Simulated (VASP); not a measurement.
Output of a VASP run:

### OSZICAR
```
       N       E                     dE             d eps       ncg     rms          rms(c)
DAV:   1     0.558358550427E+02    0.55836E+02   -0.86909E+03  1344   0.133E+03
DAV:   2    -0.189848294486E+02   -0.74821E+02   -0.68457E+02  1788   0.257E+02
DAV:   3    -0.224091685854E+02   -0.34243E+01   -0.33998E+01  1772   0.485E+01
DAV:   4    -0.225078029801E+02   -0.98634E-01   -0.98595E-01  1716   0.799E+00
DAV:   5    -0.225098309366E+02   -0.20280E-02   -0.20279E-02  1760   0.968E-01    0.337E+01
DAV:   6    -0.193318011576E+02    0.31780E+01   -0.16111E+01  1592   0.294E+01    0.337E+01
DAV:   7    -0.191622109977E+02    0.16959E+00   -0.12260E+00  1660   0.844E+00    0.245E+01
DAV:   8    -0.191414491442E+02    0.20762E-01   -0.26900E-01  1644   0.475E+00    0.780E+00
DAV:   9    -0.191307816406E+02    0.10668E-01   -0.44229E-02  1676   0.172E+00    0.795E-01
DAV:  10    -0.191308268473E+02   -0.45207E-04   -0.61064E-04  1644   0.259E-01    0.659E-01
DAV:  11    -0.191309159236E+02   -0.89076E-04   -0.83965E-04  1536   0.312E-01    0.755E-02
DAV:  12    -0.191309130358E+02    0.28878E-05   -0.63295E-05  1584   0.789E-02    0.113E-01
DAV:  13    -0.191309127508E+02    0.28505E-06   -0.43822E-06  1848   0.196E-02    0.352E-02
DAV:  14    -0.191309123452E+02    0.40553E-06   -0.77970E-07  1596   0.866E-03    0.141E-02
DAV:  15    -0.191309120982E+02    0.24701E-06   -0.36805E-07  1544   0.610E-03    0.105E-03
DAV:  16    -0.191309120803E+02    0.17921E-07   -0.75713E-09   744   0.974E-04
   1 F= -.19130912E+02 E0= -.19130912E+02  d E =0.000000E+00
```

File OUTCAR:
```
------------------------ aborting loop because EDIFF is reached ----------------------------------------
  FORCE on cell =-STRESS in cart. coord.  units (eV):
  Direction    XX          YY          ZZ          XY          YZ          ZX
  --------------------------------------------------------------------------------------
  Total       -0.0032266     -0.0032266     -0.0032266     -0.0000000      0.0000000     -0.0000000
  in kB       -0.1806668     -0.1806668     -0.1806668     -0.0000000      0.0000000     -0.0000000
  external PRESSURE =      -0.1806668 kB  Pullay stress =       0.0000000 kB
  volume of cell :       28.61
      direct lattice vectors                 reciprocal lattice vectors
     0.000000000  2.427623560  2.427623560    -0.205962740  0.205962740  0.205962740
     2.427623560  0.000000000  2.427623560     0.205962740 -0.205962740  0.205962740
     2.427623560  2.427623560  0.000000000     0.205962740  0.205962740 -0.205962740
 POSITION                                       TOTAL-FORCE (eV/Angst)
 -----------------------------------------------------------------------------------
      0.00000      0.00000      0.00000         0.000000     -0.000000      0.000000
      2.42762      2.42762      2.42762        -0.000000      0.000000     -0.000000
 -----------------------------------------------------------------------------------
    total drift:                                0.000000      0.000000      0.000000
  FREE ENERGIE OF THE ION-ELECTRON SYSTEM (eV)
  ---------------------------------------------------
  free  energy   TOTEN  =       -19.1309120803 eV

  energy  without entropy=      -19.1309120803  energy(sigma->0) =      -19.13091208

 total charge

# of ion       s       p       d       f       tot
--------------------------------------------------
    1        2.200   6.567   1.107   0.099   9.973
    2        1.240   2.407   0.000   0.000   3.647
--------------------------------------------------
tot          3.439   8.974   1.107   0.099  13.619
```
(Selected blocks of OUTCAR.)

POSCAR:
```
YN
1
   -0.0000000000     2.4276235603     2.4276235603
    2.4276235603     0.0000000000     2.4276235603
    2.4276235603     2.4276235603     0.0000000000
Y N
1 1
Direct
  0.0000000000   0.0000000000   0.0000000000
  0.5000000000   0.5000000000   0.5000000000
```

Reconstruct the remaining input files.

Several could match; the one computed here: the input of the run itself, PBEsol GGA, plane waves, VASP's PBE PAW potentials (set 64).

**INCAR**
```
ALGO = Normal
EDIFF = 1E-7
ENCUT = 520
GGA = PS
ISIF = 2
ISMEAR = -5
LASPH = .TRUE.
LCHARG = .TRUE.
LMAXMIX = 4
LORBIT = 11
LREAL = .FALSE.
LWAVE = .FALSE.
NEDOS = 601
NELM = 100
PREC = Accurate
SYSTEM = YN
```

File KPOINTS:
```
kpoints
0
G
11 11 11
0 0 0
```

POTCAR, in this order: Y_sv N (PBE.64 set). Program: vasp_std.

The structure was generated: YN was put into the rock salt type (Fm-3m), which need not be its known phase. It was relaxed first, which changed the volume by -36 %.
